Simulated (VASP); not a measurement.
Given:

```xyz
2
Lattice="0.0000 2.3317 2.3317 2.3317 0.0000 2.3317 2.3317 2.3317 0.0000" Properties=species:S:1:pos:R:3 pbc="T T T"
Zr     2.3317     2.3317     2.3317
N      0.0000     0.0000     0.0000
```

All values below come from LDA (Ceperley-Alder, Perdew-Zunger), VASP's LDA PAW potentials (set 64) (plane waves; VASP). Settings: 400 eV cut-off, 8×8×8 Γ-centred mesh shifted by (0.5, 0.5, 0.5), Gaussian smearing of 0.050 eV, potentials Zr_sv N.

At this cut-off the stress carries a Pulay error, which pulls relaxed volumes low.

**Question.** Give the stress tensor in GPa (positive for a compressed cell).

**Answer.** 
```
-23.37    0.00    0.00
  0.00  -23.37    0.00
  0.00    0.00  -23.37
```
The pressure is its mean diagonal, -23.37 GPa.

The structure comes from a computed database's ZrN entry; how it stands against other phases isn't given here. The cell was not relaxed at this level. The electron count is odd and the run is not spin-polarised, which forces a metal.
